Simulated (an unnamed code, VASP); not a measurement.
# Cross-check of GeF2 between VASP and the unnamed code

One calculation is typed for both programs; each brings its own data sets. How far apart do they land? The structure shown is the end of the unnamed-code relaxation below.

Main program and level: unnamed code; plane waves, with VASP 6.6.1 beside it; PBE.

### Step 1. The structure

The cell holds 3 atoms: 1 Ge and 2 F. Its edges and angles: a = 3.557 Å, b = 3.584 Å, c = 27.600 Å, α = 90.0°, β = 90.0°, γ = 119.8°. Vacuum lies along c.

### Step 2. The unnamed code: relaxation, PBE

The unnamed code runs on its PAW soft_1 files.

This run makes the geometry at which the two programs are then compared.

input.yaml reads:

```yaml
crystal:
  lattice:
    - [3.5572494882, 0.0, 0.0]
    - [-1.7786247441, 3.1117862873, 0.0]
    - [0.0, 0.0, 27.6]
  atoms:
    - { symbol: Ge, position: [0.0, 0.0, 0.3623188406] }
    - { symbol: F, position: [0.3333333333, 0.6666666667, 0.3976909481] }
    - { symbol: F, position: [0.6666666667, 0.3333333333, 0.3269467331] }
  periodic: [true, true, false]
kpoints:
  mp_grid: { grid: [9, 9, 1] }
hamiltonian:
  xc: pbe
  pseudopotentials: { kind: paw, paw: { folder: soft_1 } }
scf:
  occupations: { method: fixed }
output:
  forces: true
  stress: true
  eigenvalues: true
relax:
  adjacent_minimum: "off"
  f_tol: 0.001
  max_steps: 60
```

Run with:

```console
> dft run input.yaml --threads 4 --pin off --max-ram 16384MiB --backend cpu --events-out ev --progress --plain --runs-dir out
```

Numbers of over 12 decimals in the logs are rounded to 6 here.

The program printed:

```text
Warning: output.stress: scf.convergence.dr2_threshold = 1e-9 eV (the default of a walk held to its f_tol) is looser than the 3e-10 eV advised for a printed stress (1e-10 eV for each atom of the cell: 3). What an SCF threshold leaves in a stress goes as its square root, and in the free energy as the threshold itself, and one threshold admits the most on a small cell: [figures from the program's tests cut] Every solve  [...]
Engine: dft, aarch64-unknown-linux-gnu
Pseudopotentials: kind: paw
Pseudopotential: Ge, paw, valence charge 14, recommended cutoff 420 eV (normal), soft_1/Ge.paw
Pseudopotential: F, paw, valence charge 7, recommended cutoff 420 eV (normal), soft_1/F.paw
Functional definition: PBE
  parameter kappa = 0.804
  parameter beta = 0.066725
  exchange = pbe_x(kappa = kappa, mu = beta*pi^2/3)
  correlation = pbe_c(beta = beta)
Crystal: 3 atoms, lattice volume = 305.515 Å³
Basis set: ecut = 420 eV, 5887 PW (Γ), exchange–correlation on 48×48×384 points (8 copies of the dense FFT grid, shifted against one another)
Bands: 18, of which v1, the nominal top of the filled ones, is band 14 counted from 1 (13 counted from 0)
Symmetry: 4 space group operations
Space group: C2/m (ITA 12), of the structure as read, at distance tolerance 6.7e-5 Å
k-points: 25 of 81
Non-local potential: Ge, projectors of the file, l = 0: 2, l = 1: 2, l = 2: 3, l = 3: 1
Non-local potential: F, projectors of the file, l = 0: 2, l = 1: 2, l = 2: 1
PAW form: soft (Blöchl's): semilocal exchange-correlation on the pseudo side does not see the compensation charge
PAW one-centre angular grid: Ge, 590 points (default); XC on 64 Gauss nodes
PAW one-centre angular grid: F, 110 points (default); XC on 64 Gauss nodes
Initial density: superposition of atomic densities (neutral atoms: chi_scale 0, normalization atom)
Initial wavefunctions: pseudopotential atomic-orbital guess
Functional: x = pbe(κ = 0.804, μ = 0.219515), c = pbe(β = 0.066725)
SCF iter   1: F=—  HF=-5913.453515 eV  |F-HF|=—  |Δ(HF+E_count)|=         —  Δρ=4.40e-2  dr2=5.88e0  ethr=3.10e-3  ⟨swp⟩=4.8  Hψ=1921  notcnv=0  defer=45
preconditioner: auto → none  [insulator: Δε(μ)=3.763 eV  Ē_g=20.201 eV  n_scr=16 (ndim 8)  ℏωp=11.2 eV  f_vac=0.817  ε∞_Penn≈1.3]
SCF iter   2: F=—  HF=-5912.312892 eV  |F-HF|=—  |Δ(HF+E_count)|=    1.14e0  Δρ=3.80e-2  dr2=2.28e0  ethr=3.10e-3  ⟨swp⟩=3.9  Hψ=1193  notcnv=0  defer=49
SCF iter   3: F=—  HF=-5911.741814 eV  |F-HF|=—  |Δ(HF+E_count)|=   5.71e-1  Δρ=5.70e-3  dr2=9.42e-2  ethr=3.10e-3  ⟨swp⟩=2.8  Hψ=1002  notcnv=0  defer=41
SCF iter   4: F=—  HF=-5911.730120 eV  |F-HF|=—  |Δ(HF+E_count)|=   1.17e-2  Δρ=3.24e-3  dr2=2.62e-2  ethr=3.36e-4  ⟨swp⟩=4.3  Hψ=1122  notcnv=0  defer=49
SCF iter   5: F=—  HF=-5911.723435 eV  |F-HF|=—  |Δ(HF+E_count)|=   6.69e-3  Δρ=9.35e-4  dr2=2.03e-3  ethr=9.37e-5  ⟨swp⟩=2.3  Hψ=651  notcnv=0  defer=49
SCF iter   6: F=—  HF=-5911.723120 eV  |F-HF|=—  |Δ(HF+E_count)|=   3.15e-4  Δρ=3.01e-4  dr2=2.14e-4  ethr=7.25e-6  ⟨swp⟩=2.9  Hψ=846  notcnv=0  defer=49
SCF iter   7: F=—  HF=-5911.723069 eV  |F-HF|=—  |Δ(HF+E_count)|=   5.07e-5  Δρ=7.66e-5  dr2=1.69e-5  ethr=7.65e-7  ⟨swp⟩=2.9  Hψ=733  notcnv=0  defer=48
SCF iter   8: F=—  HF=-5911.723087 eV  |F-HF|=—  |Δ(HF+E_count)|=   1.74e-5  Δρ=4.94e-6  dr2=7.97e-8  ethr=3.57e-10  ⟨swp⟩=13.2  Hψ=3678  notcnv=0
SCF iter   9: F=-5911.723087 eV  HF=-5911.723087 eV  |F-HF|=4.13e-9  |Δ(HF+E_count)|=   3.25e-8  Δρ=6.29e-7  dr2=5.79e-10  ethr=2.85e-10  ⟨swp⟩=2.8  Hψ=1756  notcnv=0
SCF 1 converged in 9 iterations: F = -5911.723087 eV  dr2 = 5.79e-10
  greatest PAW one-centre occupation: 0.999 electrons in one spin orbital (limit 2), on the Ge atom at site 0 (counted from 0), in its partial waves of l = 2
relax step   1: F+E_penalty+E_count = -5911.72308681 eV  Δ(F+E_penalty+E_count) = +0.000e0 eV  max|allowed force component| = 5.974e-2 eV/Å  Δτ_max = 0.0000 Å  (9 SCF iters, dr2 threshold 1.00e-7 eV, accepted)
[...]
relax step   2: F+E_penalty+E_count = -5911.72384770 eV  Δ(F+E_penalty+E_count) = -7.609e-4 eV  max|allowed force component| = 6.539e-3 eV/Å  Δτ_max = 0.0114 Å  (5 SCF iters, dr2 threshold 2.23e-7 eV, accepted)
[...]
relax step   3: F+E_penalty+E_count = -5911.72386161 eV  Δ(F+E_penalty+E_count) = -1.391e-5 eV  max|allowed force component| = 2.384e-3 eV/Å  Δτ_max = 0.0016 Å  (5 SCF iters, dr2 threshold 2.67e-9 eV, accepted)
[...]
relax step   4: F+E_penalty+E_count = -5911.72386345 eV  Δ(F+E_penalty+E_count) = -1.843e-6 eV  max|allowed force component| = 1.399e-4 eV/Å  Δτ_max = 0.0007 Å  (5 SCF iters, accepted)
SCF converged after 5 iterations
Free energy (F): -5911.723863 eV
Harris-Foulkes:  -5911.723863 eV  (|F-HF|=2.73e-12)
Internal energy: -5911.723863 eV  (E = F + TS)
E sigma→0 (E₀):  -5911.723863 eV
Fermi energy:    -6.880586 eV
--- Per-component energies (eV) ---
  E_band       = -568.701772
  E_kinetic    = 482.856277
  E_local      = -41457.151989  (includes V_loc(G=0)·N_el)
  E_nonlocal   = 382.795828
  E_hartree    = 20350.249856
  E_xc         = -225.759914
  E_vxc        = -261.927007  (∫ρ·V_xc dr)
  E_paw        = -2411.008731  (= ΣΔE_a)
  E_vpaw       = -415.776073  (= ΣTr[D̂ρ^β])
  E_aug_tail   = 0.001420  (compensation charges beyond the density's cutoff)
  E_ewald      = 16966.293389
  E_smearing   = -0.000000  (= −TS)
  E_closure    = -0.000000  (closes the sum)
  Σ components = -5911.723863   (vs F -5911.723863, Δ=0.00e0)
--- Forces (eV/Å), atoms counted from 1 ---
  atom   1  Ge     0.00000000     0.00000000     0.00000000
  atom   2  F     -0.00000000    -0.00013989    -0.00003545
  atom   3  F      0.00000000     0.00013989     0.00003545
  max |Σ_I F_I| component: 1.12e-28 eV/Å
--- 2D stress c σ (N/m, compression-positive) ---
        0.366412       0.000000       0.000000
        0.000000       0.144750       0.000000
        0.000000       0.000000       0.000000
  P = ½ c Tr σ = 0.2556 N/m
--- Band table (eV; the first three rows and the last of 25) ---
  k-point 0: bands = [... 10 lower, -10.2548, -10.2410, -9.6328, -8.8221, -4.1974, -0.4841, -0.4119, -0.3906]
  k-point 1: bands = [... 10 lower, -10.1954, -10.0966, -9.5774, -8.5383, -3.9658, -0.9743 (-0.9743°), -0.3212, -0.0832]
  k-point 2: bands = [... 10 lower, -10.1890, -9.9928, -9.5386, -7.9743, -3.4241, -1.5720, -0.1022, 0.4542]
  k-point 24: bands = [... 10 lower, -10.3709, -9.8334, -9.5587, -7.2386, -2.4161, -1.8964, -0.1806, 1.8337]
  ° read free of the cell's end (the report's vacuum.weakly_bound_levels)
--- Relaxed structure (4 steps of the walk, 4 accepted, 0 SCFs on fresh bases) ---
  F+E_penalty+E_count = -5911.72386345 eV   max|allowed force component| = 1.399e-4 eV/Å
  cell:  # Å, volume = 305.5154 Å³
    - [3.5572494882, 0.0, 0.0]
    - [-1.7786247441, 3.1117862873, 0.0]
    - [0.0, 0.0, 27.6]
  atoms:
    - { symbol: Ge, position: [0, 0.0, 0.362319] }
    - { symbol: F, position: [0.333016, 0.666033, 0.398154] }
    - { symbol: F, position: [0.666984, 0.333967, 0.326484] }
```

Run time: 8.5 s. Hardware: 4 threads of Arm Neoverse V1, shared host; peak memory 0.6 GiB.

### Step 3. VASP: single point, PBE, pair 1

The same cell, functional and mesh now go to VASP, with its own data sets.

Lines of VASP's logs that name or quote its potential files are left out.

INCAR reads:

```
SYSTEM = GeF2
PREC = Accurate
ENCUT = 520
EDIFF = 1E-06
NELM = 120
ISMEAR = 0
SIGMA = 0.01
LREAL = .FALSE.
ALGO = Normal
GGA = PE
NBANDS = 20
LORBIT = 11
LWAVE = .FALSE.
LCHARG = .FALSE.
ISIF = 2
LDIPOL = .TRUE.
IDIPOL = 3
DIPOL = 0.5 0.5 0.362
LVHAR = .TRUE.
LASPH = .TRUE.
GGA_COMPAT = .FALSE.
EFERMI = MIDGAP
NELMDL = -8
KPAR = 2
```

POSCAR reads:

```
GeF2
1.0
    3.5572494882      0.0000000000      0.0000000000
   -1.7786247441      3.1117862873      0.0000000000
    0.0000000000      0.0000000000     27.6000000000
Ge F
1 2
Direct
    0.0000000000      0.0000000000      0.3623188406
    0.3330162986      0.6660325973      0.3981538128
    0.6669837014      0.3339674027      0.3264838684
```

KPOINTS reads:

```
Automatic mesh
0
Gamma
9 9 1
0 0 0
```

Potentials, in the order of the species: Ge_d and F (PBE family, release 64).

Run with:

```console
> mpirun -np 2 vasp_std
```

The program printed:

```text
[banner, memory and clock lines left out]
running    2 mpi-ranks, on    1 nodes
 distrk:  each k-point on    1 cores,    2 groups
 distr:  one band on    1 cores,    1 groups

 POSCAR found type information on POSCAR GeF
 POSCAR found :  2 types and       3 ions
 LDA part: xc-table for (Slater+PW92), standard interpolation
 POSCAR, INCAR and KPOINTS ok, starting setup
 FFT: planning ... GRIDC
 FFT: planning ... GRID_SOFT
 FFT: planning ... GRID
 WAVECAR not read
 entering main loop
       N       E                     dE             d eps       ncg     rms          rms(c)
DAV:   1     0.280134560980E+03    0.28013E+03   -0.12282E+04  1044   0.131E+03
DAV:   2     0.322373406419E+02   -0.24790E+03   -0.23895E+03  1404   0.311E+02
DAV:   3    -0.142039186096E+02   -0.46441E+02   -0.45409E+02  1356   0.153E+02
DAV:   4    -0.154653357723E+02   -0.12614E+01   -0.12581E+01  1292   0.330E+01
DAV:   5    -0.154887368048E+02   -0.23401E-01   -0.23398E-01  1276   0.429E+00
DAV:   6    -0.154893314656E+02   -0.59466E-03   -0.59466E-03  1448   0.636E-01
DAV:   7    -0.154893386819E+02   -0.72163E-05   -0.72163E-05  1284   0.592E-02
DAV:   8    -0.154893390927E+02   -0.41074E-06   -0.41080E-06  1212   0.138E-02    0.768E+00
DAV:   9    -0.137530424691E+02    0.17363E+01   -0.97106E+00  1404   0.321E+01    0.280E+00
DAV:  10    -0.137350187021E+02    0.18024E-01   -0.39766E-01  1080   0.423E+00    0.162E+00
DAV:  11    -0.137220502386E+02    0.12968E-01   -0.99859E-02  1088   0.326E+00    0.307E-01
DAV:  12    -0.137219434497E+02    0.10679E-03   -0.14880E-02  1320   0.125E+00    0.100E-01
DAV:  13    -0.137228317461E+02   -0.88830E-03   -0.13474E-03  1016   0.371E-01    0.318E-02
DAV:  14    -0.137228958667E+02   -0.64121E-04   -0.11129E-04  1284   0.114E-01    0.101E-02
DAV:  15    -0.137229298502E+02   -0.33984E-04   -0.10115E-05  1172   0.331E-02    0.483E-03
DAV:  16    -0.137229630527E+02   -0.33203E-04   -0.26827E-06  1192   0.165E-02    0.142E-03
DAV:  17    -0.137229944786E+02   -0.31426E-04   -0.10727E-06   924   0.861E-03    0.816E-04
DAV:  18    -0.137230162702E+02   -0.21792E-04   -0.77521E-07  1008   0.468E-03    0.696E-04
DAV:  19    -0.137230239065E+02   -0.76363E-05   -0.39647E-07  1072   0.557E-03    0.261E-04
DAV:  20    -0.137230259595E+02   -0.20530E-05   -0.36690E-08  1040   0.144E-03    0.198E-04
DAV:  21    -0.137230281891E+02   -0.22297E-05   -0.42912E-08  1000   0.152E-03    0.901E-05
DAV:  22    -0.137230291116E+02   -0.92246E-06   -0.11086E-08   964   0.877E-04
   1 F= -.13723029E+02 E0= -.13723029E+02  d E =0.000000E+00
```

Parts of OUTCAR (step 3):

```text
ion  position               nearest neighbor table
   1  0.000  0.000  0.362-   2 2.29   3 2.29   3 2.29   2 2.29   3 2.30   2 2.30
   2  0.333  0.666  0.398-   1 2.29   1 2.29   1 2.30
   3  0.667  0.334  0.326-   1 2.29   1 2.29   1 2.30

  LATTYP: Found a base centered orthorhombic cell.
 ALAT       =     3.5572494882
 B/A-ratio  =     1.7495462703
 C/A-ratio  =     7.7588035620

 Subroutine GETGRP returns: Found  4 space group operations
 (whereof  2 operations were pure point group operations)

The static configuration has the point symmetry C_1h.
 The point group associated with its full space group is C_2h.

 Found     25 irreducible k-points:

   k-points           NKPTS =     25   k-points in BZ     NKDIM =     25   number of bands    NBANDS=     20

   dimension x,y,z NGX =    28 NGY =   28 NGZ =  210
   dimension x,y,z NGXF=    56 NGYF=   56 NGZF=  420

   ENCUT  =  520.0 eV  38.22 Ry    6.18 a.u.   6.61  6.66 51.32*2*pi/ulx,y,z

   NELECT =      28.0000    total number of electrons

 k-points in reciprocal lattice and weights: Automatic mesh
   0.00000000  0.00000000  0.00000000       0.012
   0.11111111  0.00000000  0.00000000       0.049
   0.22222222  0.00000000  0.00000000       0.049
   0.33333333  0.00000000  0.00000000       0.049
   0.44444444  0.00000000  0.00000000       0.049
   0.00000000  0.11111111  0.00000000       0.025
   0.11111111  0.11111111  0.00000000       0.049
   0.22222222  0.11111111  0.00000000       0.049
   0.33333333  0.11111111  0.00000000       0.049
[...]
0.00000000  0.44444444  0.00000000       0.025
   0.11111111  0.44444444  0.00000000       0.025

 dipolmoment           0.000000      0.000000      0.000002 electrons x Angstroem

 average (electrostatic) potential at core
       1 -84.2116       2 -84.0026       3 -84.0026

 E-fermi :  -4.3603

 k-point     1 :       0.0000    0.0000    0.0000
  band No.  band energies     occupation
    ...
     10      -9.1455      2.00000
     11      -9.0693      2.00000
     12      -9.0555      2.00000
     13      -8.4444      2.00000
     14      -7.6434      2.00000
     15      -3.0209      0.00000
     16       0.6890      0.00000
     17       0.7612      0.00000
     18       0.8032      0.00000
     19       1.0836      0.00000
    ...

 k-point     2 :       0.1111    0.0000    0.0000
  band No.  band energies     occupation
    ...
     10      -9.3732      2.00000
     11      -9.0074      2.00000
     12      -8.9189      2.00000
     13      -8.3861      2.00000
     14      -7.3570      2.00000
     15      -2.7908      0.00000
     16       0.2351      0.00000
     17       0.7984      0.00000
     18       1.1119      0.00000
     19       1.2715      0.00000
    ...

 k-point     3 :       0.2222    0.0000    0.0000
  band No.  band energies     occupation
    ...
     10      -9.6539      2.00000
     11      -8.9986      2.00000
     12      -8.8161      2.00000
     13      -8.3473      2.00000
     14      -6.7945      2.00000
     15      -2.2607      0.00000
     16      -0.3640      0.00000
     17       1.0166      0.00000
     18       1.6564      0.00000
     19       1.8277      0.00000
    ...

  Total        0.2318521      0.0758401     -0.0747793      0.0000000     -0.0021811      0.0000000
  in kB        1.2158735      0.3977189     -0.3921560      0.0000000     -0.0114379      0.0000000
  external PRESSURE =       0.4071455 kB  Pullay stress =       0.0000000 kB

  energy-cutoff  :      520.00
  volume of cell :      305.52
      direct lattice vectors                 reciprocal lattice vectors
     3.557249488  0.000000000  0.000000000     0.281116071  0.160679415  0.000000000
    -1.778624744  3.111786287  0.000000000     0.000000000  0.321358830  0.000000000
     0.000000000  0.000000000 27.600000000     0.000000000  0.000000000  0.036231884

 POSITION                                       TOTAL-FORCE (eV/Angst)
 -----------------------------------------------------------------------------------
      0.00000      0.00000     10.00000         0.000000      0.000000      0.000000
     -0.00000      2.07255     10.98905         0.000000     -0.000719      0.009451
      1.77862      1.03924      9.01095         0.000000      0.000719     -0.009451
 -----------------------------------------------------------------------------------
    total drift:                                0.000000      0.000004      0.000446

  FREE ENERGIE OF THE ION-ELECTRON SYSTEM (eV)
  ---------------------------------------------------
  free  energy   TOTEN  =       -13.7230291116 eV

  energy  without entropy=      -13.7230291116  energy(sigma->0) =      -13.72302911

 vacuum level on the upper side and lower side of the slab         1.189         1.189

 total charge
# of ion       s       p       d       tot
------------------------------------------
    1        1.468   0.393  10.040  11.902
    2        1.746   4.303   0.000   6.049
    3        1.746   4.303   0.000   6.049
--------------------------------------------------
tot          4.960   9.000  10.040  24.000

[... 3 further parts left out ...]
```

The run ends at a pressure of 0.04 GPa, with forces up to 0.0095 eV/Å.

### Step 4. Differences

Known differences besides the potentials themselves: fixed occupations in the unnamed code, narrow Gaussian smearing in VASP; the unnamed code cuts the interaction across the vacuum, VASP repeats the sheet with a dipole correction (LDIPOL); the cutoff is 420 eV in the unnamed code and 520 eV in VASP. Total energies have different zeros and are not compared.

Both answers:

```csv
quantity,unnamed code,VASP,difference
gap on the k mesh (eV),2.683,2.679,+0.004
```

The largest component of a force difference here is 9 meV/Å. A gap on the mesh is an upper bound, since the band edges may lie between its points. Where the cell holds vacuum, a pressure given here is an average over it and none of the material.

### Step 5. The unnamed code: relaxation, PBE

This run makes the geometry at which the two programs are then compared.

The structure compared here is the end of the unnamed-code relaxation.

input.yaml: that of step 2 with these lines changed.

```diff
@@ -2,4 +2,4 @@
   lattice:
-    - [3.5572494882, 0.0, 0.0]
-    - [-1.7786247441, 3.1117862873, 0.0]
+    - [3.5931813012, 0.0, 0.0]
+    - [-1.7965906506, 3.0806684244, 0.0]
     - [0.0, 0.0, 27.6]
```

Run with:

```console
> dft run input.yaml --threads 4 --pin off --max-ram 16384MiB --backend cpu --events-out ev --progress --plain --runs-dir out
```

The program printed:

```text
[...]
Crystal: 3 atoms, lattice volume = 305.515 Å³
Basis set: ecut = 420 eV, 5893 PW (Γ), exchange–correlation on 50×48×384 points (8 copies of the dense FFT grid, shifted against one another)
Bands: 18, of which v1, the nominal top of the filled ones, is band 14 counted from 1 (13 counted from 0)
Symmetry: 4 space group operations
[...]
--- Relaxed structure (4 steps of the walk, 4 accepted, 0 SCFs on fresh bases) ---
  F+E_penalty+E_count = -5911.72388300 eV   max|allowed force component| = 1.699e-4 eV/Å
  cell:  # Å, volume = 305.5154 Å³
    - [3.5931813012, 0.0, 0.0]
    - [-1.7965906506, 3.0806684244, 0.0]
    - [0.0, 0.0, 27.6]
  atoms:
    - { symbol: Ge, position: [0.0, 0.0, 0.3623188406] }
    - { symbol: F, position: [0.333673, 0.667345, 0.398154] }
    - { symbol: F, position: [0.666327, 0.332655, 0.326484] }
[key lines of the parts left out:]
SCF converged after 5 iterations
Free energy (F): -5911.723883 eV
Fermi energy:    -6.880583 eV
P = ½ c Tr σ = 0.2556 N/m
```

Wall time 9.1 s (4 threads of Arm Neoverse V1, shared host); peak memory 0.6 GiB.

### Step 6. VASP: single point, PBE, pair 2

The same cell, functional and mesh now go to VASP, with its own data sets.

INCAR is that of step 3.

POSCAR reads:

```
GeF2
1.0
    3.5931813012      0.0000000000      0.0000000000
   -1.7965906506      3.0806684244      0.0000000000
    0.0000000000      0.0000000000     27.6000000000
Ge F
1 2
Direct
    0.0000000000      0.0000000000      0.3623188406
    0.3336725826      0.6673451651      0.3981538000
    0.6663274174      0.3326548349      0.3264838812
```

KPOINTS is that of step 3.

Run with:

```console
> mpirun -np 2 vasp_std
```

The program printed:

```text
[... set-up lines as in an earlier step ...]
 entering main loop
       N       E                     dE             d eps       ncg     rms          rms(c)
DAV:   1     0.274820436413E+03    0.27482E+03   -0.12328E+04  1112   0.131E+03
DAV:   2     0.316352928251E+02   -0.24319E+03   -0.23435E+03  1380   0.297E+02
DAV:   3    -0.140383057472E+02   -0.45674E+02   -0.45191E+02  1288   0.151E+02
DAV:   4    -0.154580950492E+02   -0.14198E+01   -0.14129E+01  1292   0.342E+01
[...]
DAV:  20    -0.137230264428E+02   -0.20982E-05   -0.37064E-08  1032   0.144E-03    0.197E-04
DAV:  21    -0.137230286645E+02   -0.22216E-05   -0.42768E-08   992   0.157E-03    0.905E-05
DAV:  22    -0.137230295938E+02   -0.92933E-06   -0.11258E-08   952   0.889E-04
   1 F= -.13723030E+02 E0= -.13723030E+02  d E =0.000000E+00
```

Hardware: 2 MPI ranks of Intel Xeon 6975P-C (Granite Rapids), shared host.

(Continued in part 2 of 2.)

[Lines on the potential files, build, host, timing and source positions are cut from VASP's logs without a mark.]

[Logs are printed without paths, hosts, clocks, repeated set-up lines and the standing remarks that a program may print on its own settings, such as how far it seeks lower states.]

[Hosts, paths, dates, database ids (printed as entryN), source tags and the programs' standing remarks are cut or masked in the printed files.]

[VASP runs that did not converge can be left out without a line of their own.]
